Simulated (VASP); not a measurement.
Method: PBE GGA, VASP's PBE PAW potentials (set 64) (plane waves; VASP 6.6.1).

The input files of a VASP run:

### KPOINTS_OPT
```
k-points along high-symmetry lines
10
Line-mode
Reciprocal
  0.000000   0.000000   0.000000 ! GAMMA
  0.500000   0.000000   0.500000 ! X

  0.500000   0.000000   0.500000 ! X
  0.625000   0.250000   0.625000 ! U

  0.375000   0.375000   0.750000 ! K
  0.000000   0.000000   0.000000 ! GAMMA

  0.000000   0.000000   0.000000 ! GAMMA
  0.500000   0.500000   0.500000 ! L

  0.500000   0.500000   0.500000 ! L
  0.500000   0.250000   0.750000 ! W

  0.500000   0.250000   0.750000 ! W
  0.500000   0.000000   0.500000 ! X
```

### KPOINTS
```
Automatic mesh
0
Gamma
6 6 6
0 0 0
```

File POSCAR:
```
SnTe
1
    0.0000000000     3.1240100000     3.1240100000
    3.1240100000     0.0000000000     3.1240100000
    3.1240100000     3.1240100000     0.0000000000
Sn Te
1 1
Direct
  0.0000000000   0.0000000000   0.0000000000
  0.5000000000   0.5000000000   0.5000000000
```

**INCAR**
```
! general
SYSTEM =SnTe
PREC   =Accurate
ENCUT  =300
LREAL  =.False.
LASPH  =.True.

! electronic loop
EDIFF  =1E-6
NELM   =100
ALGO   =Normal
LMAXMIX=4

! smearing
ISMEAR =0
SIGMA  =0.136

! functional
GGA    =PE

! ions
ISIF   =2

! output
LWAVE  =.False.
LCHARG =.False.
```

POTCAR, in this order: Sn_d Te (PBE.64 set). Program: vasp_std.

At this cut-off the stress carries a Pulay error, which pulls relaxed volumes low. Unless said otherwise, spin-orbit coupling is left out, though it shifts the bands of the heavy elements here.

Problem. Estimate the energy per atom (σ→0), pressure, band gap (over mesh and band path).

Solution. 
The energy per atom (σ→0) is -3.756 eV/atom, the band gap (over mesh and band path) is 0.15 eV and the pressure is 3.47 GPa.

**OSZICAR**
```
...
DAV:  10    -0.751288647637E+01    0.16258E-04   -0.86450E-05   572   0.102E-01    0.221E-02
DAV:  11    -0.751288916882E+01   -0.26925E-05   -0.29180E-05   514   0.546E-02    0.118E-02
DAV:  12    -0.751288924854E+01   -0.79716E-07   -0.42227E-06   492   0.238E-02
   1 F= -.75128892E+01 E0= -.75118963E+01  d E =-.198593E-02
       N       E                     dE             ncg
       N       E                     dE             ncg
       N       E                     dE             ncg
       N       E                     dE             ncg
```

The structure comes from a computed database's SnTe entry; how it stands against other phases isn't given here. The cell's size was scaled from that entry's and not relaxed at this level, so the pressure and gap belong to this chosen volume.
